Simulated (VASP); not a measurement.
**KAgICl with PW91: from relaxation to properties**

Aim: relax KAgICl, then compute properties on the relaxed cell. The steps: rough relaxation of the start cell, full relaxation (PW91), second relaxation, single point with fields (PW91), bands along the symmetry lines (PW91), total and projected DOS (PW91), bands along the symmetry lines (PW91 + SOC) and elastic constants (PW91). The cell is invented: it takes the structure of a Materials Project entry for KI (space group 221 there), with some of its atoms replaced by other elements, volume scaled by an estimate. It may not be a known or stable phase. Left out of this account: 1 further run (relaxation: it shows nothing beyond the runs told).

Calculated with VASP 6.6.1; PW91; plane waves and PAW (I, Ag, K_sv, Cl), in the first sound run; inputs show where later runs differ.

### Step 1. Set-up

Before any relaxation, the start is as follows. Symmetry: P4mm, No. 99, tetragonal system. Conventional cell: a = 3.947 Å, b = 3.947 Å, c = 7.895 Å, α = 90.00°, β = 90.00°, γ = 90.00°. I has 4 Ag at 3.42 Å and 4 K at 3.42 Å nearest. Ag has 4 Cl at 3.42 Å and 4 I at 3.42 Å nearest. Nearest to K lie 4 I at 3.42 Å and 4 Cl at 3.42 Å. Nearest to Cl lie 4 Ag at 3.42 Å and 4 K at 3.42 Å. It derives from KI. it takes the structure of a Materials Project entry for KI (space group 221 there), with some of its atoms replaced by other elements, volume scaled by an estimate. Farther neighbours and most contacts between anions are not listed.

Structure file:

```cif
data_structure
_symmetry_space_group_name_H-M 'P 1'
_symmetry_Int_Tables_number 1
_cell_length_a 3.9474
_cell_length_b 3.9474
_cell_length_c 7.8947
_cell_angle_alpha 90.000
_cell_angle_beta 90.000
_cell_angle_gamma 90.000
_cell_volume 123.01
loop_
_atom_site_label
_atom_site_type_symbol
_atom_site_fract_x
_atom_site_fract_y
_atom_site_fract_z
_atom_site_occupancy
I1 I 0.50000 0.50000 0.25000 1
Ag2 Ag 0.00000 0.00000 0.50000 1
K3 K 0.00000 0.00000 0.00000 1
Cl4 Cl 0.50000 0.50000 0.75000 1
```

### Step 2. Rough relaxation of the start cell

The start is only an estimate, so a cheap relaxation brings it near a minimum before any careful run. PW91 is the forerunner of PBE and gives much the same.

INCAR

```
SYSTEM = KAgICl
PREC = Normal
ENCUT = 400
EDIFF = 1E-05
NELM = 60
ISMEAR = 0
SIGMA = 0.05
LREAL = .FALSE.
ALGO = Fast
GGA = 91
NBANDS = 23
LORBIT = 11
LWAVE = .FALSE.
LCHARG = .FALSE.
KPAR = 2
IBRION = 2
NSW = 40
ISIF = 3
EDIFFG = -0.04
```

POSCAR

```
KAgICl
1.0
    3.9473510000      0.0000000000      0.0000000000
    0.0000000000      3.9473510000      0.0000000000
    0.0000000000      0.0000000000      7.8947030000
I Ag K Cl
1 1 1 1
Direct
    0.5000000000      0.5000000000      0.2500000000
    0.0000000000      0.0000000000      0.5000000000
    0.0000000000      0.0000000000      0.0000000000
    0.5000000000      0.5000000000      0.7500000000
```

KPOINTS

```
Automatic mesh
0
Gamma
4 4 2
0 0 0
```

PAW data sets: I, Ag, K_sv and Cl (PBE family, release 64).

Run with:

```sh
mpirun -np 2 vasp_std
```

The log of the run:

```text
[banner, memory and clock lines left out]
running    2 mpi-ranks, on    1 nodes
 distrk:  each k-point on    1 cores,    2 groups
 distr:  one band on    1 cores,    1 groups

 POSCAR found type information on POSCAR I AgK Cl
 POSCAR found :  4 types and       4 ions
|                                                                             |
|               ----> ADVICE to this user running VASP <----                  |
|                                                                             |
|     You enforced a specific xc type in the INCAR file but a different       |
|     [... a line on the potential file left out ...]
|     I HOPE YOU KNOW WHAT YOU ARE DOING!                                     |
|                                                                             |

 LDA part: xc-table for (Slater(with rela. corr.)+CA(PZ))
 , standard interpolation
 POSCAR, INCAR and KPOINTS ok, starting setup
 FFT: planning ... GRIDC
 FFT: planning ... GRID_SOFT
 FFT: planning ... GRID
 WAVECAR not read
 entering main loop
       N       E                     dE             d eps       ncg     rms          rms(c)
DAV:   1     0.186705259014E+03    0.18671E+03   -0.13225E+04   552   0.107E+03
DAV:   2     0.118490791079E+01   -0.18552E+03   -0.17709E+03   660   0.255E+02
DAV:   3    -0.106460926590E+02   -0.11831E+02   -0.11767E+02   747   0.630E+01
DAV:   4    -0.110203669335E+02   -0.37427E+00   -0.37394E+00   895   0.976E+00
DAV:   5    -0.110228841745E+02   -0.25172E-02   -0.25171E-02   739   0.824E-01    0.501E+00
RMM:   6    -0.102727896803E+02    0.75009E+00   -0.13168E+00   552   0.483E+00    0.351E+00
RMM:   7    -0.101994349833E+02    0.73355E-01   -0.44487E-01   553   0.233E+00    0.188E+00
RMM:   8    -0.101931055769E+02    0.63294E-02   -0.42334E-02   582   0.107E+00    0.675E-01
RMM:   9    -0.101929095402E+02    0.19604E-03   -0.12553E-02   580   0.684E-01    0.195E-01
RMM:  10    -0.101933042257E+02   -0.39469E-03   -0.49030E-03   657   0.305E-01    0.107E-01
RMM:  11    -0.101933392835E+02   -0.35058E-04   -0.14047E-03   602   0.219E-01    0.307E-02
RMM:  12    -0.101933806852E+02   -0.41402E-04   -0.45731E-04   708   0.949E-02    0.253E-02
RMM:  13    -0.101933944755E+02   -0.13790E-04   -0.14115E-04   598   0.472E-02    0.695E-03
RMM:  14    -0.101934005058E+02   -0.60302E-05   -0.54297E-05   475   0.294E-02
   1 F= -.10193401E+02 E0= -.10193401E+02  d E =-.101934E+02
 curvature:   0.00 expect dE= 0.000E+00 dE for cont linesearch  0.000E+00
 trial: gam= 0.00000 g(F)=  0.672E-01 g(S)=  0.186E-01 ort = 0.000E+00 (trialstep = 0.100E+01)
 search vector abs. value=  0.858E-01
 bond charge predicted
       N       E                     dE             d eps       ncg     rms          rms(c)
DAV:   1    -0.104190506344E+02   -0.22566E+00   -0.78152E+00   629   0.193E+01    0.275E+00
RMM:   2    -0.102864186606E+02    0.13263E+00   -0.57233E-01   552   0.541E+00    0.882E-01
RMM:   3    -0.102728083741E+02    0.13610E-01   -0.83349E-02   552   0.173E+00    0.611E-01
RMM:   4    -0.102710686651E+02    0.17397E-02   -0.90295E-03   609   0.610E-01    0.296E-01
RMM:   5    -0.102709872975E+02    0.81368E-04   -0.49777E-03   654   0.373E-01    0.147E-01
RMM:   6    -0.102711627566E+02   -0.17546E-03   -0.14450E-03   710   0.193E-01    0.697E-02
RMM:   7    -0.102712240192E+02   -0.61263E-04   -0.42646E-04   701   0.973E-02    0.263E-02
WARNING in EDDRMM: call to ZHEGV failed, returncode =   6  3     13
RMM:   8    -0.102712493395E+02   -0.25320E-04   -0.19587E-04   565   0.616E-02    0.162E-02
RMM:   9    -0.102712592929E+02   -0.99533E-05   -0.78798E-05   463   0.374E-02
   2 F= -.10271259E+02 E0= -.10271259E+02  d E =-.778588E-01
[... from here on, the cycles between the ionic steps are left out ...]
   3 F= -.10387100E+02 E0= -.10387100E+02  d E =-.193700E+00
   4 F= -.10445909E+02 E0= -.10445909E+02  d E =-.588090E-01
   5 F= -.10478531E+02 E0= -.10478531E+02  d E =-.914309E-01
   6 F= -.10482644E+02 E0= -.10482644E+02  d E =-.955436E-01
   7 F= -.10510687E+02 E0= -.10510687E+02  d E =-.280429E-01
   8 F= -.10500796E+02 E0= -.10500796E+02  d E =-.181518E-01
   9 F= -.10526770E+02 E0= -.10526770E+02  d E =-.441266E-01
  10 F= -.10543718E+02 E0= -.10543718E+02  d E =-.169473E-01
  11 F= -.10590539E+02 E0= -.10590539E+02  d E =-.637691E-01
  12 F= -.10671772E+02 E0= -.10671772E+02  d E =-.145001E+00
[...]
WARNING in EDDRMM: call to ZHEGV failed, returncode =   6  3      9
  13 F= -.10794346E+02 E0= -.10794346E+02  d E =-.267576E+00
  14 F= -.10563033E+02 E0= -.10563033E+02  d E =-.362629E-01
  15 F= -.10821560E+02 E0= -.10821560E+02  d E =-.294789E+00
  16 F= -.10828473E+02 E0= -.10828473E+02  d E =-.301702E+00
  17 F= -.10854112E+02 E0= -.10854112E+02  d E =-.256395E-01
  18 F= -.10870325E+02 E0= -.10870321E+02  d E =-.418523E-01
  19 F= -.10870564E+02 E0= -.10870561E+02  d E =-.420910E-01
  20 F= -.10873505E+02 E0= -.10873441E+02  d E =-.294183E-02
  21 F= -.10873737E+02 E0= -.10873701E+02  d E =-.317290E-02
  22 F= -.10876995E+02 E0= -.10876969E+02  d E =-.325836E-02
[...]
WARNING in EDDRMM: call to ZHEGV failed, returncode =   6  3     13
  23 F= -.10884502E+02 E0= -.10884494E+02  d E =-.107658E-01
  24 F= -.10887019E+02 E0= -.10887018E+02  d E =-.132820E-01
 curvature: -22.20 expect dE=-0.407E-01 dE for cont linesearch -0.152E-02
 ZBRENT: bracketing found
 ZBRENT: interpolating
 opt :  14.8577  next Energy=   -10.888278 (dE=-0.145E-01)
 bond charge predicted
       N       E                     dE             d eps       ncg     rms          rms(c)
DAV:   1    -0.110194229396E+02   -0.13241E+00   -0.15233E+01   552   0.217E+01    0.293E+00
RMM:   2    -0.109009146561E+02    0.11851E+00   -0.64354E-01   552   0.543E+00    0.885E-01
RMM:   3    -0.108923662807E+02    0.85484E-02   -0.82761E-02   553   0.166E+00    0.616E-01
RMM:   4    -0.108896219868E+02    0.27443E-02   -0.15581E-02   572   0.721E-01    0.437E-01
RMM:   5    -0.108882271260E+02    0.13949E-02   -0.57516E-03   585   0.456E-01    0.177E-01
RMM:   6    -0.108883269863E+02   -0.99860E-04   -0.23551E-03   640   0.252E-01    0.579E-02
RMM:   7    -0.108883465476E+02   -0.19561E-04   -0.45187E-04   671   0.116E-01    0.418E-02
RMM:   8    -0.108883668108E+02   -0.20263E-04   -0.17769E-04   627   0.697E-02    0.137E-02
RMM:   9    -0.108883722823E+02   -0.54715E-05   -0.69714E-05   483   0.393E-02
  25 F= -.10888372E+02 E0= -.10888371E+02  d E =-.146357E-01
 curvature: -18.44 expect dE=-0.110E-01 dE for cont linesearch -0.602E-06
 trial: gam= 0.47711 g(F)=  0.113E-03 g(S)=  0.485E-03 ort =-0.131E-04 (trialstep = 0.450E+01)
 search vector abs. value=  0.179E-02
 reached required accuracy - stopping structural energy minimisation
```

Wall time 83 s (2 MPI ranks of AMD EPYC 9R14 (Zen 4), shared host); peak memory 0.28 GiB; 2.7 min of CPU time.

The logs omit lines about the potential files and the build; timing stands in the text.

Parts of OUTCAR (step 2):

```text
ion  position               nearest neighbor table
   1  0.500  0.500  0.250-   2 3.42   3 3.42   2 3.42   3 3.42   2 3.42   3 3.42   2 3.42   3 3.42

  LATTYP: Found a simple tetragonal cell.
 ALAT       =     3.9473510000
 C/A-ratio  =     2.0000002533

 Subroutine GETGRP returns: Found  8 space group operations
 (whereof  8 operations were pure point group operations)

The static configuration has the point symmetry C_4v.

 Found     12 irreducible k-points:

   k-points           NKPTS =     12   k-points in BZ     NKDIM =     12   number of bands    NBANDS=     23

   dimension x,y,z NGX =    20 NGY =   20 NGZ =   40
   dimension x,y,z NGXF=    40 NGYF=   40 NGZF=   80

   ENCUT  =  400.0 eV  29.40 Ry    5.42 a.u.   6.44  6.44 12.87*2*pi/ulx,y,z

   NELECT =      34.0000    total number of electrons

 k-points in reciprocal lattice and weights: Automatic mesh
   0.00000000  0.00000000  0.00000000       0.031
   0.25000000  0.00000000  0.00000000       0.125
   0.50000000  0.00000000  0.00000000       0.062
   0.25000000  0.25000000  0.00000000       0.125
   0.50000000  0.25000000  0.00000000       0.125
   0.50000000  0.50000000  0.00000000       0.031
   0.00000000  0.00000000  0.50000000       0.031
   0.25000000  0.00000000  0.50000000       0.125
   0.50000000  0.00000000  0.50000000       0.062
   0.25000000  0.25000000  0.50000000       0.125
   0.50000000  0.25000000  0.50000000       0.125
   0.50000000  0.50000000  0.50000000       0.031

 average (electrostatic) potential at core
       1 -95.8477       2 -78.2757       3 -35.9848       4 -93.5747

 E-fermi :   0.2154

 k-point     1 :       0.0000    0.0000    0.0000
  band No.  band energies     occupation
    ...
     13      -1.9155      2.00000
     14      -1.9155      2.00000
     15      -1.3570      2.00000
     16      -1.1674      2.00000
     17      -1.1674      2.00000
     18       0.6431      0.00000
     19       4.0172      0.00000
     20       4.8140      0.00000
     21       5.7967      0.00000
     22       6.6069      0.00000
    ...

 k-point     2 :       0.2500    0.0000    0.0000
  band No.  band energies     occupation
    ...
     13      -1.9541      2.00000
     14      -1.6937      2.00000
     15      -1.3386      2.00000
     16      -1.3008      2.00000
     17      -0.8942      2.00000
     18       2.3597      0.00000
     19       4.1205      0.00000
     20       4.7251      0.00000
     21       6.2293      0.00000
     22       6.7930      0.00000
    ...

 k-point     3 :       0.5000    0.0000    0.0000
  band No.  band energies     occupation
    ...
     13      -2.1375      2.00000
     14      -1.6010      2.00000
     15      -1.4985      2.00000
     16      -1.1674      2.00000
     17       0.0733      1.99994
     18       3.3070      0.00000
     19       4.1928      0.00000
     20       4.5541      0.00000
     21       5.8947      0.00000
     22       6.0120      0.00000
    ...

  Total       -0.1348740     -0.1348740      0.0621957      0.0000000      0.0000000      0.0000000
  in kB       -1.2648708     -1.2648708      0.5832815      0.0000000      0.0000000      0.0000000
  external PRESSURE =      -0.6488200 kB  Pullay stress =       0.0000000 kB

  energy-cutoff  :      400.00
  volume of cell :      170.84
      direct lattice vectors                 reciprocal lattice vectors
     4.225612832 -0.000000000 -0.000000000     0.236652064 -0.000000000  0.000000000
     0.000000000  4.225612832  0.000000000    -0.000000000  0.236652064 -0.000000000
    -0.000000000  0.000000000  9.567828440     0.000000000 -0.000000000  0.104516924

 POSITION                                       TOTAL-FORCE (eV/Angst)
 -----------------------------------------------------------------------------------
      2.11281      2.11281      3.51584        -0.000000      0.000000      0.037479
     -0.00000      0.00000      3.59107         0.000000     -0.000000     -0.027612
     -0.00000      0.00000      8.38935        -0.000000      0.000000      0.003108
      2.11281      2.11281      8.42331         0.000000     -0.000000     -0.012975
 -----------------------------------------------------------------------------------
    total drift:                                0.000000      0.000000     -0.004172

  FREE ENERGIE OF THE ION-ELECTRON SYSTEM (eV)
  ---------------------------------------------------
  free  energy   TOTEN  =       -10.8883722823 eV

  energy  without entropy=      -10.8883701817  energy(sigma->0) =      -10.88837123

 reached required accuracy - stopping structural energy minimisation

 total charge
# of ion       s       p       d       tot
------------------------------------------
    1        1.509   2.755   0.018   4.282
    2        0.248   0.130   9.318   9.697
    3        1.957   5.568   0.029   7.555
    4        1.590   3.572   0.000   5.161
--------------------------------------------------
tot          5.304  12.025   9.365  26.695

[... 3 further parts left out ...]
```

CONTCAR:

```
KAgICl
   1.00000000000000
     4.2256128324066662   -0.0000000000000000   -0.0000000000000000
     0.0000000000000000    4.2256128324066662    0.0000000000000000
    -0.0000000000000000    0.0000000000000000    9.5678284404919598
  I               Ag              K               Cl
     1     1     1     1
Direct
     0.5000000000000000    0.5000000000000000    0.3674651232010586
     0.0000000000000000    0.0000000000000000    0.3753273971010150
     0.0000000000000000    0.0000000000000000    0.8768293003499199
     0.5000000000000000    0.5000000000000000    0.8803781793480067
```

The gap is read on the k-mesh alone, so it is an upper bound where the band edges lie off the mesh. This relaxation is a rough one on cheap settings, only to bring the start near its minimum. The PAW data sets were made with PBE, which is usual practice but a small mismatch for other functionals. After so large a change of volume the plane waves of the start cell no longer fit, so the final stress carries a basis-set error. The run keeps the 8 symmetry operations of its start, so it cannot find a distortion of lower symmetry.

The steps of the relaxation (22 of 25):

```tsv
step	energy less that of the first step (eV)	largest force (eV/Å)	pressure (GPa)	volume (Å³)
1	0.0000	0.9416	-0.85	123.01
2	-0.0779	0.8385	-0.54	120.13
3	-0.1937	0.3821	1.19	111.71
4	-0.2525	0.2364	0.48	115.00
6	-0.2892	0.3841	-0.38	121.05
7	-0.3173	0.3339	0.09	119.92
8	-0.3074	0.1291	2.25	116.50
9	-0.3334	0.2333	0.83	118.53
10	-0.3503	0.2066	0.77	119.65
11	-0.3971	0.2236	0.65	123.03
12	-0.4784	0.2548	0.56	130.00
14	-0.3696	0.2554	-2.24	177.32
15	-0.6282	0.1726	-0.03	149.62
16	-0.6351	0.1577	-0.38	154.01
17	-0.6607	0.1022	-0.18	156.46
18	-0.6769	0.0495	-0.09	160.00
19	-0.6772	0.0560	-0.10	160.97
20	-0.6801	0.0360	0.29	159.07
22	-0.6836	0.0415	0.19	160.92
23	-0.6911	0.0337	0.08	165.28
24	-0.6936	0.0480	-0.16	174.10
25	-0.6950	0.0375	-0.06	170.84
```

```tsv
cell as run	before	after	change
a (Å)	3.947	4.226	+7.0 %
b (Å)	3.947	4.226	+7.0 %
c (Å)	7.895	9.568	+21.2 %
volume (Å³/atom)	30.75	42.71	+38.9 %
```

The atoms that moved most (Å, as changes of fractional coordinates times the final cell):

```tsv
atom	dx	dy	dz	length
Cl4	0.000	0.000	1.247	1.247
Ag2	0.000	0.000	-1.193	1.193
K3	0.000	0.000	-1.178	1.178
I1	0.000	0.000	1.124	1.124
```

Final coordinates:

```cif
data_structure
_symmetry_space_group_name_H-M 'P 1'
_symmetry_Int_Tables_number 1
_cell_length_a 4.2256
_cell_length_b 4.2256
_cell_length_c 9.5678
_cell_angle_alpha 90.000
_cell_angle_beta 90.000
_cell_angle_gamma 90.000
_cell_volume 170.84
loop_
_atom_site_label
_atom_site_type_symbol
_atom_site_fract_x
_atom_site_fract_y
_atom_site_fract_z
_atom_site_occupancy
I1 I 0.50000 0.50000 0.36747 1
Ag2 Ag 0.00000 0.00000 0.37533 1
K3 K 0.00000 0.00000 0.87683 1
Cl4 Cl 0.50000 0.50000 0.88038 1
```

A gap read on the k-mesh alone can miss the band edges.

This step gave:

```
electrons                       : 34
bands                           : 23
irreducible k points            : 12
symmetry operations             : 8
free energy (TOTEN)             : -10.89 eV
Fermi energy                    : 0.2154 eV
pressure                        : -0.06488 GPa
metallic                        : no
valence top at k                : 0.5, 0, 0
conduction bottom at k          : 0.5, 0.5, 0
least direct gap at k           : 0.5, 0.5, 0
SCF cycles over all ionic steps : 276
gap on the k-mesh               : 0.2756 eV
least direct gap on the k-mesh  : 1.478 eV
```

It ends with a largest force of 0.037 eV/Å and a pressure of -0.06 GPa.

[end of part 1 of 6]

[Lines on the potential files, build, host, timing and source positions are cut from VASP's logs without a mark.]

[Logs are printed without paths, hosts, clocks, repeated set-up lines and the standing remarks that a program may print on its own settings, such as how far it seeks lower states.]

[Hosts, paths, dates, database ids (printed as entryN), source tags and the programs' standing remarks are cut or masked in the printed files.]

[A measured line is paired with the nearest computed mode of its activity, which favours agreement.]

[In band tables of VASP the shares of atoms and orbitals are scaled to a sum of 1 inside the atoms' spheres.]
